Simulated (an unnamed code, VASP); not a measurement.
# W2N in two plane-wave programs, part 2 of 2

One calculation is typed for both programs; each brings its own data sets. How far apart do they land? The cell is taken from a series of runs on this material, whose earlier steps may have relaxed, scaled, displaced or heated it; both programs get it as it stands.

VASP 6.6.1 and the unnamed code.

So far: Set-up; VASP: zone-centre phonons, PBE.

### Step 3. The unnamed code: zone-centre phonons, PBE

Level of this step: the unnamed code beside VASP: Kohn-Sham DFT, plane waves, PBE (unnamed code).

The unnamed code runs on its PAW soft_1 files.

The same cell, functional, mesh and smearing now go to the unnamed code, which takes its cutoff from its data sets.

Input file input.yaml:

```yaml
crystal:
  lattice:
    - [2.9186573055, 0.0, 0.0]
    - [-1.4593286527, 2.5276313715, 0.0]
    - [0.0, 0.0, 29.6237063742]
  atoms:
    - { symbol: "N", position: [0.0, 0.0, 0.3375674831] }
    - { symbol: W, position: [0.3333333333, 0.6666666667, 0.3825521763] }
    - { symbol: W, position: [0.6666666667, 0.3333333333, 0.2925827899] }
  periodic: [true, true, false]
kpoints:
  mp_grid: { grid: [18, 18, 1] }
hamiltonian:
  xc: pbe
  pseudopotentials: { kind: paw, paw: { folder: soft_1 } }
scf:
  occupations: { method: methfessel_paxton, width: 0.2 }
output:
  eigenvalues: true
phonons:
  method: dfpt
```

The run is started by

```
$ dft run input.yaml --threads 4 --pin off --max-ram 16384MiB --backend cpu --events-out ev --progress --plain --runs-dir out
```

Numbers of over 12 decimals in the logs are rounded to 6 here.

The log of the run:

```text
Warning: crystal.symmetry: narrowed to the stabiliser of the run's FFT grids — unitary ops 12 → 6. A phonons.method: dfpt run fills in the rows of the dynamical matrix that it does not solve by its symmetry operations, which is exact only for operations that map its FFT grids onto themselves: filled in by any other, the frequencies could depend on the order in which like atoms are typed, or, by more than the grids' own error, on where the crystal sits among the grids' points. Excluded: 6 operations. The run can therefore solve more perturbations, solve them on more k-points, or both, and cost more. [rest of the remark cut]
Engine: dft, aarch64-unknown-linux-gnu
Pseudopotentials: kind: paw
Pseudopotential: N, paw, valence charge 5, recommended cutoff 420 eV (normal), soft_1/N.paw
Pseudopotential: W, paw, valence charge 14, recommended cutoff 420 eV (normal), soft_1/W.paw
Functional definition: PBE
  parameter kappa = 0.804
  parameter beta = 0.066725
  exchange = pbe_x(kappa = kappa, mu = beta*pi^2/3)
  correlation = pbe_c(beta = beta)
Crystal: 3 atoms, lattice volume = 218.543 Å³
Basis set: ecut = 420 eV, 4227 PW (Γ), exchange–correlation on 40×40×400 points (8 copies of the dense FFT grid, shifted against one another)
Bands: 21, of which v1, the nominal top of the filled ones, is band 17 counted from 1 (16 counted from 0)
Symmetry: 12 space group operations
k-points: 91 of 324 (irreducible under 2 space group operations, time reversal used)
Non-local potential: N, projectors of the file, l = 0: 2, l = 1: 2, l = 2: 1
Non-local potential: W, projectors of the file, l = 0: 3, l = 1: 2, l = 2: 2, l = 3: 1
PAW form: soft (Blöchl's): semilocal exchange-correlation on the pseudo side does not see the compensation charge
PAW one-centre angular grid: N, 110 points (default); XC on 64 Gauss nodes
PAW one-centre angular grid: W, 590 points (default); XC on 64 Gauss nodes
Initial density: superposition of atomic densities (neutral atoms: chi_scale 0, normalization atom)
Initial wavefunctions: pseudopotential atomic-orbital guess
Functional: x = pbe(κ = 0.804, μ = 0.219515), c = pbe(β = 0.066725)
SCF iter   1: F=—  HF=-21154.570060 eV  |F-HF|=—  |Δ(HF+E_count)|=         —  Δρ=5.15e-2  dr2=8.29e0  ethr=3.10e-3  ⟨swp⟩=11.6  Hψ=33265  notcnv=0
automatic band count: the SCF goes on with 25 bands, as 21 were too few: they end inside the smearing window of the response
preconditioner: auto → LDOS  [metal: Δε(μ)=0.119 eV  Ē_g=9.825 eV  σ=0.200 eV  W_gap=0.42  n_scr=18 (ndim 8)  ℏωp=10.4 eV  f_vac=0.746  D(μ)=1.49/eV (n_scr^D=10)  β→1.0]
SCF iter   2: F=—  HF=-21153.915082 eV  |F-HF|=—  |Δ(HF+E_count)|=   6.55e-1  S|Δr|=    0.00e0  Δρ=4.86e-2  dr2=6.27e0  ethr=3.10e-3  ⟨swp⟩=5.2  Hψ=7753  notcnv=0  defer=188
SCF iter   3: F=—  HF=-21152.694587 eV  |F-HF|=—  |Δ(HF+E_count)|=    1.22e0  S|Δr|=    0.00e0  Δρ=4.86e-3  dr2=6.70e-2  ethr=3.10e-3  ⟨swp⟩=4.1  Hψ=6213  notcnv=0  defer=147
SCF iter   4: F=—  HF=-21152.696596 eV  |F-HF|=—  |Δ(HF+E_count)|=   2.01e-3  S|Δr|=    0.00e0  Δρ=1.70e-3  dr2=6.34e-3  ethr=2.03e-4  ⟨swp⟩=3.1  Hψ=4822  notcnv=0  defer=143
SCF iter   5: F=—  HF=-21152.694581 eV  |F-HF|=—  |Δ(HF+E_count)|=   2.01e-3  S|Δr|=    0.00e0  Δρ=4.14e-4  dr2=2.35e-4  ethr=1.92e-5  ⟨swp⟩=4.4  Hψ=5172  notcnv=0  defer=143
SCF iter   6: F=—  HF=-21152.694670 eV  |F-HF|=—  |Δ(HF+E_count)|=   8.89e-5  S|Δr|=    0.00e0  Δρ=1.26e-4  dr2=4.27e-5  ethr=7.11e-7  ⟨swp⟩=3.6  Hψ=4981  notcnv=0  defer=143
SCF iter   7: F=—  HF=-21152.694694 eV  |F-HF|=—  |Δ(HF+E_count)|=   2.35e-5  S|Δr|=    0.00e0  Δρ=4.03e-5  dr2=5.04e-6  ethr=1.29e-7  ⟨swp⟩=4.0  Hψ=5018  notcnv=0  defer=143
SCF iter   8: F=—  HF=-21152.694688 eV  |F-HF|=—  |Δ(HF+E_count)|=   5.39e-6  S|Δr|=    0.00e0  Δρ=9.64e-6  dr2=3.15e-7  ethr=1.53e-8  ⟨swp⟩=3.3  Hψ=4086  notcnv=0  defer=143
SCF iter   9: F=—  HF=-21152.694659 eV  |F-HF|=—  |Δ(HF+E_count)|=   2.88e-5  S|Δr|=    0.00e0  Δρ=2.53e-6  dr2=1.21e-8  ethr=9.54e-10  ⟨swp⟩=4.1  Hψ=5003  notcnv=0  defer=146
SCF iter  10: F=—  HF=-21152.694659 eV  |F-HF|=—  |Δ(HF+E_count)|=   1.41e-8  S|Δr|=    0.00e0  Δρ=4.53e-7  dr2=8.41e-10  ethr=3.67e-11  ⟨swp⟩=4.1  Hψ=4999  notcnv=0  defer=146
SCF iter  11: F=—  HF=-21152.694659 eV  |F-HF|=—  |Δ(HF+E_count)|=   3.56e-9  S|Δr|=    0.00e0  Δρ=1.02e-7  dr2=1.65e-11  ethr=2.55e-12  ⟨swp⟩=3.8  Hψ=4003  notcnv=0  defer=146
SCF iter  12: F=-21152.694659 eV  HF=-21152.694659 eV  |F-HF|=3.64e-11  |Δ(HF+E_count)|=  6.04e-10  S|Δr|=    0.00e0  Δρ=2.27e-8  dr2=7.89e-13  ethr=1.00e-12  ⟨swp⟩=25.0  Hψ=20169  notcnv=0
SCF 1 converged in 12 iterations: F = -21152.694659 eV  dr2 = 7.89e-13
  greatest PAW one-centre occupation: 0.999 electrons in one spin orbital (limit 2), on the W atom at site 2 (counted from 0), in its partial waves of l = 0
DFPT response loops at Γ: preconditioner auto → none (partly filled bands, converged f_vac=0.750); β = 0.50; Broyden in place of MSR1
SCF converged after 12 iterations
Stability not checked: this state was not tested for a lower state beside it, because cold or Methfessel-Paxton smearing, or corrected tetrahedra, fill the levels in a way that the test cannot read (fill_not_monotonic; see scf.lower_state_search)
Free energy (F): -21152.694659 eV
Harris-Foulkes:  -21152.694659 eV  (|F-HF|=3.64e-11)
Internal energy: -21152.696377 eV  (E = F + TS)
E sigma→0 (E₀):  -21152.695089 eV
Entropy (-TS):   0.001718 eV (0.573 meV/atom)
Fermi energy:    -5.078006 eV
--- Per-component energies (eV) ---
  E_band       = -1034.955887
  E_kinetic    = 964.572460
  E_local      = -80055.914617  (includes V_loc(G=0)·N_el)
  E_nonlocal   = -15.389007
  E_hartree    = 39473.314319
  E_xc         = -589.772181
  E_vxc        = -531.420447  (∫ρ·V_xc dr)
  E_paw        = -17282.774093  (= ΣΔE_a)
  E_vpaw       = -343.433960  (= ΣTr[D̂ρ^β])
  E_aug_tail   = 0.001148  (compensation charges beyond the density's cutoff)
  E_ewald      = 36353.265595
  E_smearing   = 0.001718  (= −TS)
  E_closure    = -0.000000  (closes the sum)
  Σ components = -21152.694659   (vs F -21152.694659, Δ=0.00e0)
--- Band table (eV; the first three rows and the last of 91) ---
  k-point 0: bands = [... 13 lower, -6.8015, -6.4619, -6.3975, -6.3975, -5.3259, -4.4950, -4.4950, -4.4752, ... 4 higher]
  k-point 1: bands = [... 13 lower, -6.6973, -6.6932, -6.5683, -6.3003, -5.2909, -4.7424, -4.6862, -4.1731, ... 4 higher]
  k-point 2: bands = [... 13 lower, -7.2404, -6.8607, -6.4123, -6.0144, -5.2177, -4.8759, -4.8382, -3.8786, ... 4 higher]
  k-point 90: bands = [... 13 lower, -7.2406, -6.9527, -6.2918, -4.7351, -4.1198, -3.3809, -2.7056, -1.9659, ... 4 higher]
  ° read free of the cell's end (the report's vacuum.weakly_bound_levels)
--- Phonons (Γ-DFPT): 6 representative perturbations + reference, on 91 of 324 k-points (Σ response iterations 36) ---
  ASR residual: 9.471e-5 → 0.000e0 eV/Å²; symmetrization residual: 7.525e-6 eV/Å²
  The last average, over the group as it would stand without the narrowing to the FFT grids, took up to 8.361e-7 eV/Å² of the zone centre's force constants
  ASR residual per site (eV/Å²): 1.08e-5 9.47e-5 9.42e-5
  Γ frequencies (cm⁻¹): 0.00 0.00 0.00 74.72 74.72 144.15 177.26 177.26 617.81
  non-analytic LO–TO correction: not included (Born effective charges unavailable; polar crystals: no LO–TO splitting at Γ)
```

Elapsed: 1.8 min, on 4 threads of Arm Neoverse V1, shared host; peak memory 1.5 GiB.

The column dr2 measures how far the density is from self-consistency, as an energy; F and HF (Harris–Foulkes) agree once it is small.

### Step 4. Comparison

Known differences besides the potentials themselves: the unnamed code cuts the interaction across the vacuum, VASP repeats the sheet without a dipole correction; the data sets hold 33 valence electrons in the unnamed code (on its PAW soft_1 files) and 17 in VASP; the cutoff is 420 eV in the unnamed code and 600 eV in VASP. Total energies have different zeros and are not compared.

Both answers:

```
                  quantity  unnamed  VASP  difference
optical mode 1 to 2 (cm⁻¹)    74.7   78.0     -4.18 %
     optical mode 3 (cm⁻¹)   144.2  144.9     -0.52 %
optical mode 4 to 5 (cm⁻¹)   177.3  197.8    -10.38 %
     optical mode 6 (cm⁻¹)   617.8  629.0     -1.78 %
```

Modes are paired by rising frequency, not by their patterns, so a pair may set unlike modes beside each other; they are those without the splitting of longitudinal modes. Where the cell holds vacuum, a pressure given here is an average over it and none of the material.

### Step 5. What the set-up changes

Further runs change the set-up of one program: the unnamed code's method, potentials or start, or VASP's data sets, cutoff or form of LDA. The table gives the unnamed code less VASP for each quantity, since a change that brings one quantity closer may part another.

```
                               run  optical mode 1 to 2 (%)  optical mode 3 (%)  optical mode 4 to 5 (%)  optical mode 6 (%)
                          as above                     -4.2               -0.52                      -10                -1.8
VASP with the data sets N and W_sv                     -1.5               -0.85                     -7.7               -0.72
```

### Step 6. Summary of results

```json
{
  "r.m.s. difference of the optical zone-centre modes, each program's sorted by frequency (zone-centre phonons, PBE)": "13 cm⁻¹",
  "difference in optical mode 4 to 5 (zone-centre phonons, PBE)": "-10.4 %"
}
```

**Reading.** The r.m.s. difference of the optical zone-centre modes, each program's sorted by frequency is 13 cm⁻¹ (zone-centre phonons, PBE). The data sets hold unlike numbers of valence electrons (33 in the unnamed code and 17 in VASP), so part of the differences may come from the potentials. Among the rows given in per cent, the largest difference of the zone-centre phonons, PBE pair is in optical mode 4 to 5, -10.4 %. Zone-centre phonons, PBE, VASP with the data sets N and W_sv: the difference in optical mode 1 to 2 goes from -4.2 to -1.5 %; the difference in optical mode 3 goes from -0.52 to -0.85 %; the difference in optical mode 6 goes from -1.8 to -0.72 %. Such differences can come from data sets, numerical settings and the points named under the comparisons, not from the functional's error against experiment.

[Lines on the potential files, build, host, timing and source positions are cut from VASP's logs without a mark.]

[Logs are printed without paths, hosts, clocks, repeated set-up lines and the standing remarks that a program may print on its own settings, such as how far it seeks lower states.]

[Hosts, paths, dates, database ids (printed as entryN), source tags and the programs' standing remarks are cut or masked in the printed files.]

[VASP runs that did not converge can be left out without a line of their own.]
